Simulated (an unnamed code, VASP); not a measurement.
**HfO2: VASP beside the unnamed code**

Aim: how closely do two programs agree when they are given the same cell, functional and k mesh? The structure shown is the end of the unnamed-code relaxation below.

Program: the unnamed code. Level of theory: plane waves, with VASP 6.6.1 beside it; PBEsol. Results are calculated unless marked as measured.

### 1. The structure

The cell holds 3 atoms: 1 Hf and 2 O. Cell: a = 3.219 Å, b = 3.219 Å, c = 28.700 Å, α = 90.0°, β = 90.0°, γ = 120.0°. It derives from HfO2. Vacuum lies along c.

### 2. The unnamed code: relaxation, PBEsol

The unnamed code runs on its default PAW (the set named soft_2) files.

This run makes the geometry at which the two programs are then compared.

Contents of input.yaml:

```yaml
crystal:
  lattice:
    - [3.2188622343, 0.0, 0.0]
    - [-1.6094311171, 2.7876166093, 0.0]
    - [0.0, 0.0, 28.7]
  atoms:
    - { symbol: Hf, position: [0.2222222366, 0.4444444731, 0.3484320556] }
    - { symbol: O, position: [0.8888888609, 0.7777777218, 0.3820603836] }
    - { symbol: O, position: [0.5555555692, 0.1111111384, 0.3148037281] }
  periodic: [true, true, false]
kpoints:
  mp_grid: { grid: [9, 9, 1] }
hamiltonian:
  xc: pbesol
scf:
  occupations: { method: fixed }
output:
  forces: true
  stress: true
  eigenvalues: true
relax:
  adjacent_minimum: "off"
  f_tol: 0.001
  max_steps: 60
  cell: { stress_2d_tol: 0.002 }
```

Run with:

```bash
$ dft run input.yaml --threads 8 --pin off --max-ram 14336MiB --backend cpu --events-out ev --progress --plain --runs-dir out
```

Numbers of over 12 decimals in the logs are rounded to 6 here.

The log of the run:

```text
Engine: dft, aarch64-unknown-linux-gnu
Pseudopotentials: kind: paw
Pseudopotential: Hf, paw, valence charge 26, recommended cutoff 420 eV (normal), Hf.paw
Pseudopotential: O, paw, valence charge 6, recommended cutoff 420 eV (normal), O.paw
Functional definition: PBEsol
  exchange = pbesol_x
  correlation = pbesol_c
Crystal: 3 atoms, lattice volume = 257.524 Å³
Basis set: ecut = 420 eV, 5111 PW (Γ), exchange–correlation on 48×48×384 points (8 copies of the dense FFT grid, shifted against one another)
Bands: 23, of which v1, the nominal top of the filled ones, is band 19 counted from 1 (18 counted from 0)
Symmetry: 12 space group operations
Space group: P-3m1 (ITA 164), of the structure as read, at distance tolerance 6.4e-5 Å
k-points: 12 of 81
Non-local potential: Hf, projectors of the file, l = 0: 3, l = 1: 2, l = 2: 2, l = 3: 3
Non-local potential: O, projectors of the file, l = 0: 2, l = 1: 2, l = 2: 1
PAW form: soft (Blöchl's): semilocal exchange-correlation on the pseudo side does not see the compensation charge
PAW frozen core: Hf, regenerated for the run's functional, and the local potential with it (the file was generated under x = pbe(κ = 0.804, μ = 0.219515), c = pbe(β = 0.066725))
PAW frozen core: O, regenerated for the run's functional, and the local potential with it (the file was generated under x = pbe(κ = 0.804, μ = 0.219515), c = pbe(β = 0.066725))
PAW one-centre angular grid: Hf, 590 points (default); XC on 64 Gauss nodes
PAW one-centre angular grid: O, 110 points (default); XC on 64 Gauss nodes
Initial density: superposition of atomic densities (neutral atoms: chi_scale 0, normalization atom), corrected by the library's trained network
Initial wavefunctions: pseudopotential atomic-orbital guess
Functional: x = pbesol(κ = 0.804, μ = 0.123457), c = pbesol(β = 0.046)
SCF iter   1: F=—  HF=-16724.486075 eV  |F-HF|=—  |Δ(HF+E_count)|=         —  Δρ=7.01e-3  dr2=1.21e-1  ethr=1.77e-3  ⟨swp⟩=6.8  Hψ=1534  notcnv=0  defer=23
preconditioner: auto → Resta (q_TF=auto, 1.983 Å⁻¹)  ε∞=1.6  [insulator: Δε(μ)=4.703 eV  Ē_g=17.683 eV  n_scr=18 (ndim 8)  ℏωp=13.9 eV  f_vac=0.832  ε∞_Penn≈1.6  vacuum switching on, ρ_ref=2.3e-2 e/Å³]
SCF iter   2: F=—  HF=-16724.466793 eV  |F-HF|=—  |Δ(HF+E_count)|=   1.93e-2  Δρ=4.04e-3  dr2=3.42e-2  ethr=3.18e-4  ⟨swp⟩=3.8  Hψ=727  notcnv=0  defer=23
SCF iter   3: F=—  HF=-16724.458183 eV  |F-HF|=—  |Δ(HF+E_count)|=   8.61e-3  Δρ=4.84e-4  dr2=6.07e-4  ethr=9.00e-5  ⟨swp⟩=3.0  Hψ=610  notcnv=0  defer=24
SCF iter   4: F=—  HF=-16724.458319 eV  |F-HF|=—  |Δ(HF+E_count)|=   1.35e-4  Δρ=1.70e-4  dr2=5.12e-5  ethr=1.60e-6  ⟨swp⟩=3.7  Hψ=723  notcnv=0  defer=23
SCF iter   5: F=—  HF=-16724.458389 eV  |F-HF|=—  |Δ(HF+E_count)|=   7.06e-5  Δρ=5.09e-5  dr2=3.71e-6  ethr=1.35e-7  ⟨swp⟩=3.4  Hψ=645  notcnv=0  defer=23
SCF iter   6: F=—  HF=-16724.458394 eV  |F-HF|=—  |Δ(HF+E_count)|=   5.19e-6  Δρ=1.20e-5  dr2=2.29e-7  ethr=9.76e-9  ⟨swp⟩=4.0  Hψ=757  notcnv=0  defer=23
iter 7 did not close the SCF: its close was put off until two iterations running show no level that it waits for move by more than its bar (scf_convergence_deferred on its scf_iter line)
SCF iter   7: F=-16724.458395 eV  HF=-16724.458395 eV  |F-HF|=3.01e-8  |Δ(HF+E_count)|=   2.67e-7  Δρ=2.64e-6  dr2=1.34e-8  ethr=2.63e-10  ⟨swp⟩=19.2  Hψ=2189  notcnv=0
iter 8 did not close the SCF: its close was put off until two iterations running show no level that it waits for move by more than its bar (scf_convergence_deferred on its scf_iter line)
SCF iter   8: F=-16724.458395 eV  HF=-16724.458395 eV  |F-HF|=4.66e-10  |Δ(HF+E_count)|=   3.68e-8  Δρ=6.23e-7  dr2=8.56e-10  ethr=3.51e-11  ⟨swp⟩=5.3  Hψ=1260  notcnv=0
[...]
SCF 1 converged in 9 iterations: F = -16724.458395 eV  dr2 = 1.76e-11
  greatest PAW one-centre occupation: 0.999 electrons in one spin orbital (limit 2), on the Hf atom at site 0 (counted from 0), in its partial waves of l = 3
relax step   1: F+E_penalty+E_count = -16724.45839467 eV  Δ(F+E_penalty+E_count) = +0.000e0 eV  max|allowed force component| = 5.554e-5 eV/Å  Δτ_max = 0.0000 Å  P = -0.000 N/m  Ω = 257.524 Å³  fix = [c, alpha, beta]  reactions: c -0.000 N/m  (9 SCF iters, dr2 threshold 1.00e-7 eV, accepted)
Initial density: handed on by an earlier stage of this run
Initial wavefunctions: pseudopotential atomic-orbital guess (no wavefunctions were taken with the density)
[...]
SCF iter   1: F=—  HF=-16724.458370 eV  |F-HF|=—  |Δ(HF+E_count)|=         —  Δρ=9.60e-7  dr2=1.08e-9  ethr=1.86e-7  ⟨swp⟩=6.2  Hψ=2837  notcnv=0  defer=23
eigensolver tolerance schedule: the retry pair's looser diagonalisation over-reported the residual by 65036.09 of it (diagonalisation noise at an unbounded share of the residual, at the tolerance the schedule requests for it); recorded, not acted on — ethr = c·dr2/N_el stays at c = 1.0e-1
preconditioner: auto → Resta (q_TF=auto, 1.983 Å⁻¹)  ε∞=1.6  [insulator: Δε(μ)=4.898 eV  Ē_g=17.696 eV  n_scr=18 (ndim 8)  ℏωp=13.9 eV  f_vac=0.831  ε∞_Penn≈1.6  vacuum switching on, ρ_ref=2.3e-2 e/Å³]
SCF iter   2: F=—  HF=-16724.458395 eV  |F-HF|=—  |Δ(HF+E_count)|=   2.46e-5  Δρ=8.43e-7  dr2=1.18e-9  ethr=2.85e-12  ⟨swp⟩=7.5  Hψ=1399  notcnv=0  defer=23
SCF iter   3: F=—  HF=-16724.458395 eV  |F-HF|=—  |Δ(HF+E_count)|=  2.04e-10  Δρ=3.58e-7  dr2=1.52e-10  ethr=2.85e-12  ⟨swp⟩=2.6  Hψ=397  notcnv=0  defer=23
SCF iter   4: F=—  HF=-16724.458395 eV  |F-HF|=—  |Δ(HF+E_count)|=  7.28e-11  Δρ=2.62e-7  dr2=8.17e-11  ethr=4.00e-13 (applied; sched 1.00e-12)  ⟨swp⟩=2.4  Hψ=474  notcnv=0  defer=24
SCF iter   5: F=—  HF=-16724.458395 eV  |F-HF|=—  |Δ(HF+E_count)|=  5.09e-11  Δρ=1.94e-7  dr2=4.37e-11  ethr=2.15e-13 (applied; sched 1.00e-12)  ⟨swp⟩=1.8  Hψ=355  notcnv=0  defer=23
SCF iter   6: F=—  HF=-16724.458395 eV  |F-HF|=—  |Δ(HF+E_count)|=  2.18e-11  Δρ=5.09e-8  dr2=3.96e-12  ethr=1.15e-13 (applied; sched 1.00e-12)  ⟨swp⟩=2.7  Hψ=558  notcnv=0  defer=23
SCF iter   7: F=—  HF=-16724.458395 eV  |F-HF|=—  |Δ(HF+E_count)|=  1.46e-11  Δρ=8.79e-8  dr2=8.51e-12  ethr=1.04e-14 (applied; sched 1.00e-12)  ⟨swp⟩=3.2  Hψ=623  notcnv=0  defer=23
SCF iter   8: F=—  HF=-16724.458395 eV  |F-HF|=—  |Δ(HF+E_count)|=  2.55e-11  Δρ=4.10e-8  dr2=1.90e-12  ethr=2.24e-14 (applied; sched 1.00e-12)  ⟨swp⟩=2.2  Hψ=417  notcnv=0  defer=23
SCF iter   9: F=—  HF=-16724.458395 eV  |F-HF|=—  |Δ(HF+E_count)|=  2.55e-11  Δρ=2.08e-8  dr2=4.83e-13  ethr=4.99e-15 (applied; sched 1.00e-12)  ⟨swp⟩=2.8  Hψ=491  notcnv=0  defer=23
SCF iter  10: F=-16724.458395 eV  HF=-16724.458395 eV  |F-HF|=3.64e-12  |Δ(HF+E_count)|=  2.55e-11  Δρ=5.67e-10  dr2=3.94e-16  ethr=1.00e-12  ⟨swp⟩=17.2  Hψ=2226  notcnv=0
SCF 2 converged in 10 iterations: F = -16724.458395 eV  dr2 = 3.94e-16
relax step   2: F+E_penalty+E_count = -16724.45839467 eV  Δ(F+E_penalty+E_count) = +1.455e-11 eV  max|allowed force component| = 5.523e-5 eV/Å  Δτ_max = 0.0000 Å  P = -0.000 N/m  Ω = 257.524 Å³  fix = [c, alpha, beta]  reactions: c -0.000 N/m  stress off target by 2.74e-4 N/m on what of the cell is left free  SCF on the basis re-selected at this cell (its energy is not comparable with the rows above)  (10 SCF iters)
basis re-selected at this cell: Δ(F+E_penalty+E_count) = +1.455e-11 eV, ΔP = -0.000 N/m vs the last step (what re-selecting the basis moved, of the pressure what is left beyond the Pulay correction that the steps carried, after the strain that the cell walked since its last selection, with what the two solves' SCF thresholds leave and, on support functions, any second-order correction that the steps lacked; it is no  [...]
SCF converged after 10 iterations
Free energy (F): -16724.458395 eV
Harris-Foulkes:  -16724.458395 eV  (|F-HF|=3.64e-12)
Internal energy: -16724.458395 eV  (E = F + TS)
E sigma→0 (E₀):  -16724.458395 eV
Fermi energy:    -7.937417 eV
--- Per-component energies (eV) ---
  E_band       = -816.329966
  E_kinetic    = 770.565552
  E_local      = -98349.398032  (includes V_loc(G=0)·N_el)
  E_nonlocal   = -1140.488040
  E_hartree    = 48502.833681
  E_xc         = -442.809221
  E_vxc        = -452.120025  (∫ρ·V_xc dr)
  E_paw        = -7111.821394  (= ΣΔE_a)
  E_vpaw       = 1349.438295  (= ΣTr[D̂ρ^β])
  E_aug_tail   = 0.004922  (compensation charges beyond the density's cutoff)
  E_ewald      = 41045.332471
  E_core_change = 1.321667  (= ΣΔE_core)
  E_smearing   = -0.000000  (= −TS)
  E_closure    = 0.000000  (closes the sum)
  Σ components = -16724.458395   (vs F -16724.458395, Δ=0.00e0)
--- Forces (eV/Å), atoms counted from 1 ---
  atom   1  Hf    -0.00000000    -0.00000000     0.00000000
  atom   2  O      0.00000000    -0.00000000    -0.00005523
  atom   3  O     -0.00000000     0.00000000     0.00005523
  max |Σ_I F_I| component: 6.78e-21 eV/Å
--- 2D stress c σ (N/m, compression-positive) ---
       -0.000274       0.000000       0.000000
        0.000000      -0.000274       0.000000
        0.000000       0.000000       0.000000
  P = ½ c Tr σ = -0.0003 N/m
--- Band table (eV; the first three rows and the last of 12) ---
  k-point 0: bands = [... 15 lower, -11.2626, -8.5524, -8.1150, -8.1150, -2.7536, -2.7536, -2.3118, -0.4653]
  k-point 1: bands = [... 15 lower, -11.1134, -8.6663, -8.3399, -8.2977, -2.7792, -2.4547, -1.9477, -0.3465]
  k-point 2: bands = [... 15 lower, -10.8057, -9.5047, -8.6564, -8.0442, -2.8695, -1.7779, -1.4860, -0.1067]
  k-point 11: bands = [... 15 lower, -10.8613, -9.0594, -9.0594, -8.5689, -2.8128, -1.4408, -1.4408, 2.3668]
--- Relaxed structure (1 steps of the walk, 1 accepted, 1 SCFs on fresh bases) ---
  F+E_penalty+E_count = -16724.45839467 eV   max|allowed force component| = 5.523e-5 eV/Å   (the final SCF, on the basis selected at the relaxed cell)
  cell:  # Å, volume = 257.5238 Å³
    - [3.218862, -2.8867539827025594e-11, 0.0]
    - [-1.609431, 2.787617, 0.0]
    - [0.0, 0.0, 28.7]
  atoms:
    - { symbol: Hf, position: [0.222222, 0.444444, 0.348432] }
    - { symbol: O, position: [0.8888888889, 0.777778, 0.382060] }
    - { symbol: O, position: [0.555556, 0.111111, 0.314804] }
```

It took 2.9 s on 8 threads of Arm Neoverse V1, shared host; peak memory 0.68 GiB.

### 3. VASP: single point, PBEsol, pair 1

The same cell, functional and mesh now go to VASP, with its own data sets.

Lines of VASP's logs that name or quote its potential files are left out.

Contents of INCAR:

```
SYSTEM = HfO2
PREC = Accurate
ENCUT = 520
EDIFF = 1E-06
NELM = 120
ISMEAR = 0
SIGMA = 0.01
LREAL = .FALSE.
ALGO = Normal
GGA = PS
NBANDS = 17
LASPH = .TRUE.
LORBIT = 11
LWAVE = .FALSE.
LCHARG = .FALSE.
ISIF = 2
LDIPOL = .TRUE.
IDIPOL = 3
DIPOL = 0.5 0.5 0.348
LVHAR = .TRUE.
GGA_COMPAT = .FALSE.
EFERMI = MIDGAP
NELMDL = -8
KPAR = 2
```

Contents of POSCAR:

```
HfO2
1.0
    3.2188623169      0.0000000000      0.0000000000
   -1.6094311584      2.7876165378      0.0000000000
    0.0000000000      0.0000000000     28.7000000000
Hf O
1 2
Direct
    0.2222222222      0.4444444444      0.3484320558
    0.8888888889      0.7777777778      0.3820603835
    0.5555555556      0.1111111111      0.3148037280
```

Contents of KPOINTS:

```
Automatic mesh
0
Gamma
9 9 1
0 0 0
```

PAW data sets: Hf_pv and O (PBE family, release 64).

Run with:

```bash
$ mpirun -np 2 vasp_std
```

The log of the run:

```text
[banner, memory and clock lines left out]
running    2 mpi-ranks, on    1 nodes
 distrk:  each k-point on    1 cores,    2 groups
 distr:  one band on    1 cores,    1 groups

 POSCAR found type information on POSCAR HfO
 POSCAR found :  2 types and       3 ions
|                                                                             |
|               ----> ADVICE to this user running VASP <----                  |
|                                                                             |
|     You enforced a specific xc type in the INCAR file but a different       |
|     [... a line on the potential file left out ...]
|     I HOPE YOU KNOW WHAT YOU ARE DOING!                                     |
|                                                                             |

 LDA part: xc-table for (Slater+PW92), standard interpolation
 POSCAR, INCAR and KPOINTS ok, starting setup
 FFT: planning ... GRIDC
 FFT: planning ... GRID_SOFT
 FFT: planning ... GRID
 WAVECAR not read
 entering main loop
       N       E                     dE             d eps       ncg     rms          rms(c)
DAV:   1     0.149564175264E+03    0.14956E+03   -0.10267E+04   504   0.956E+02
DAV:   2    -0.137915070192E+02   -0.16336E+03   -0.15530E+03   575   0.216E+02
DAV:   3    -0.356621667027E+02   -0.21871E+02   -0.21813E+02   490   0.836E+01
DAV:   4    -0.360073335719E+02   -0.34517E+00   -0.34427E+00   603   0.121E+01
DAV:   5    -0.360117823116E+02   -0.44487E-02   -0.44463E-02   559   0.127E+00
DAV:   6    -0.360119024964E+02   -0.12018E-03   -0.12016E-03   590   0.204E-01
DAV:   7    -0.360119067441E+02   -0.42478E-05   -0.42477E-05   568   0.361E-02
DAV:   8    -0.360119069097E+02   -0.16562E-06   -0.16560E-06   581   0.732E-03    0.594E+01
DAV:   9    -0.312487831614E+02    0.47631E+01   -0.26572E+01   462   0.328E+01    0.495E+01
DAV:  10    -0.311198828440E+02    0.12890E+00   -0.25876E+00   529   0.121E+01    0.142E+01
DAV:  11    -0.310182087543E+02    0.10167E+00   -0.62133E-01   600   0.469E+00    0.165E+00
DAV:  12    -0.310124636961E+02    0.57451E-02   -0.26596E-02   565   0.129E+00    0.167E+00
DAV:  13    -0.310117282767E+02    0.73542E-03   -0.32502E-03   606   0.392E-01    0.572E-01
DAV:  14    -0.310121011477E+02   -0.37287E-03   -0.79300E-04   501   0.200E-01    0.468E-01
[...]
DAV:  19    -0.310130491329E+02   -0.14468E-03   -0.80199E-06   611   0.119E-02    0.199E-02
DAV:  20    -0.310131987929E+02   -0.14966E-03   -0.12917E-05   520   0.128E-02    0.147E-02
DAV:  21    -0.310132554338E+02   -0.56641E-04   -0.27258E-06   533   0.558E-03    0.182E-03
DAV:  22    -0.310132719062E+02   -0.16472E-04   -0.40150E-07   524   0.240E-03    0.226E-03
DAV:  23    -0.310132910641E+02   -0.19158E-04   -0.72222E-07   427   0.247E-03    0.590E-04
DAV:  24    -0.310132932319E+02   -0.21679E-05   -0.77886E-08   494   0.115E-03    0.180E-03
DAV:  25    -0.310132955476E+02   -0.23157E-05   -0.10856E-08   449   0.545E-04    0.665E-04
DAV:  26    -0.310132962377E+02   -0.69008E-06   -0.43824E-09   403   0.346E-04
   1 F= -.31013296E+02 E0= -.31013296E+02  d E =0.000000E+00
```

Parts of OUTCAR (step 3):

```text
ion  position               nearest neighbor table
   1  0.222  0.444  0.348-   2 2.09   2 2.09   2 2.09   3 2.09   3 2.09   3 2.09
   2  0.889  0.778  0.382-   1 2.09   1 2.09   1 2.09
   3  0.556  0.111  0.315-   1 2.09   1 2.09   1 2.09

  LATTYP: Found a hexagonal cell.
 ALAT       =     3.2188623169
 C/A-ratio  =     8.9161937276

 Subroutine GETGRP returns: Found 12 space group operations
 (whereof  2 operations were pure point group operations)

The static configuration has the point symmetry C_1h.
 The point group associated with its full space group is D_3d.

 Found     12 irreducible k-points:

   k-points           NKPTS =     12   k-points in BZ     NKDIM =     12   number of bands    NBANDS=     17

   dimension x,y,z NGX =    24 NGY =   24 NGZ =  216
   dimension x,y,z NGXF=    48 NGYF=   48 NGZF=  432

   ENCUT  =  520.0 eV  38.22 Ry    6.18 a.u.   5.98  5.98 53.36*2*pi/ulx,y,z

   NELECT =      22.0000    total number of electrons

 k-points in reciprocal lattice and weights: Automatic mesh
   0.00000000  0.00000000  0.00000000       0.012
   0.11111111  0.00000000  0.00000000       0.074
   0.22222222 -0.00000000  0.00000000       0.074
   0.33333333 -0.00000000  0.00000000       0.074
   0.44444444 -0.00000000  0.00000000       0.074
   0.11111111  0.11111111  0.00000000       0.074
   0.22222222  0.11111111  0.00000000       0.148
   0.33333333  0.11111111  0.00000000       0.148
   0.44444444  0.11111111  0.00000000       0.074
   0.22222222  0.22222222  0.00000000       0.074
   0.33333333  0.22222222  0.00000000       0.148
   0.33333333  0.33333333  0.00000000       0.025

 dipolmoment           0.000000      0.000000      0.000003 electrons x Angstroem

 average (electrostatic) potential at core
       1 -46.6421       2 -79.5042       3 -79.5042

 E-fermi :  -4.1330

 k-point     1 :       0.0000    0.0000    0.0000
  band No.  band energies     occupation
    ...
      7     -10.2302      2.00000
      8      -9.8629      2.00000
      9      -7.2402      2.00000
     10      -6.8079      2.00000
     11      -6.8079      2.00000
     12      -1.4018      0.00000
     13      -1.4018      0.00000
     14      -0.9281      0.00000
     15       0.9443      0.00000
     16       1.0122      0.00000
    ...

 k-point     2 :       0.1111    0.0000    0.0000
  band No.  band energies     occupation
    ...
      7     -10.0752      2.00000
      8      -9.7216      2.00000
      9      -7.3536      2.00000
     10      -7.0209      2.00000
     11      -6.9825      2.00000
     12      -1.4263      0.00000
     13      -1.1044      0.00000
     14      -0.5679      0.00000
     15       1.0592      0.00000
     16       1.1175      0.00000
    ...

 k-point     3 :       0.2222   -0.0000    0.0000
  band No.  band energies     occupation
    ...
      7      -9.6940      2.00000
      8      -9.4383      2.00000
      9      -8.1630      2.00000
     10      -7.3261      2.00000
     11      -6.7098      2.00000
     12      -1.5138      0.00000
     13      -0.4287      0.00000
     14      -0.1189      0.00000
     15       1.2856      0.00000
     16       1.6551      0.00000
    ...

  Total       -0.7150750     -0.7150750     -0.4221789     -0.0000000     -0.0000000      0.0000000
  in kB       -4.4488200     -4.4488200     -2.6265746     -0.0000000     -0.0000000      0.0000000
  external PRESSURE =      -3.8414048 kB  Pullay stress =       0.0000000 kB

  energy-cutoff  :      520.00
  volume of cell :      257.52
      direct lattice vectors                 reciprocal lattice vectors
     3.218862317  0.000000000  0.000000000     0.310668771  0.179364699  0.000000000
    -1.609431158  2.787616538  0.000000000     0.000000000  0.358729397  0.000000000
     0.000000000  0.000000000 28.700000000     0.000000000  0.000000000  0.034843206

 POSITION                                       TOTAL-FORCE (eV/Angst)
 -----------------------------------------------------------------------------------
      0.00000      1.23894     10.00000         0.000000     -0.000000      0.000000
      1.60943      2.16815     10.96513         0.000000      0.000000     -0.192629
      1.60943      0.30974      9.03487        -0.000000      0.000000      0.192629
 -----------------------------------------------------------------------------------
    total drift:                                0.000001     -0.000001      0.000065

  FREE ENERGIE OF THE ION-ELECTRON SYSTEM (eV)
  ---------------------------------------------------
  free  energy   TOTEN  =       -31.0132962377 eV

  energy  without entropy=      -31.0132962377  energy(sigma->0) =      -31.01329624

 vacuum level on the upper side and lower side of the slab         1.402         1.402

 total charge
# of ion       s       p       d       tot
------------------------------------------
    1        0.322   6.696   1.532   8.551
    2        1.561   3.495   0.000   5.056
    3        1.561   3.495   0.000   5.056
--------------------------------------------------
tot          3.443  13.687   1.532  18.662

[... 3 further parts left out ...]
```

Harder data sets than Hf_pv exist (the GW ones), and pressures, volumes and forces can shift noticeably with them.

### 4. Comparison

Known differences besides the potentials themselves: fixed occupations in the unnamed code, narrow Gaussian smearing in VASP; the unnamed code cuts the interaction across the vacuum, VASP repeats the sheet with a dipole correction (LDIPOL); the data sets hold 38 valence electrons in the unnamed code (on its default PAW (the set named soft_2) files) and 22 in VASP; the cutoff is 420 eV in the unnamed code and 520 eV in VASP; the unnamed code makes its cores anew for this functional, VASP keeps those of its PBE data sets. Total energies have different zeros and are not compared.

Compared:

```tsv
quantity	unnamed code	VASP	difference
gap on the k mesh (eV)	4.898	4.915	-0.017
```

Forces (eV/Å; atoms numbered as in POSCAR):

```tsv
atom	unnamed code x, y, z	VASP x, y, z
Hf1	0.000, 0.000, 0.000	0.000, 0.000, 0.000
O2	0.000, 0.000, 0.000	0.000, 0.000, -0.193
O3	0.000, 0.000, 0.000	0.000, 0.000, 0.193
```

The forces differ by 91 meV/Å r.m.s., where the r.m.s. force is 0.000 eV/Å in the unnamed code and 0.091 eV/Å in VASP: the atoms lie near their places of rest in the unnamed code, so a percentage would say little (all taken over all components). A gap on the mesh is an upper bound, since the band edges may lie between its points; neither run holds spin-orbit coupling, which can move the band edges of a compound of Hf. Where the cell holds vacuum, a pressure given here is an average over it and none of the material.

(Continued in part 2 of 2.)

[Lines on the potential files, build, host, timing and source positions are cut from VASP's logs without a mark.]

[Logs are printed without paths, hosts, clocks, repeated set-up lines and the standing remarks that a program may print on its own settings, such as how far it seeks lower states.]

[Hosts, paths, dates, database ids (printed as entryN), source tags and the programs' standing remarks are cut or masked in the printed files.]

[VASP runs that did not converge can be left out without a line of their own.]
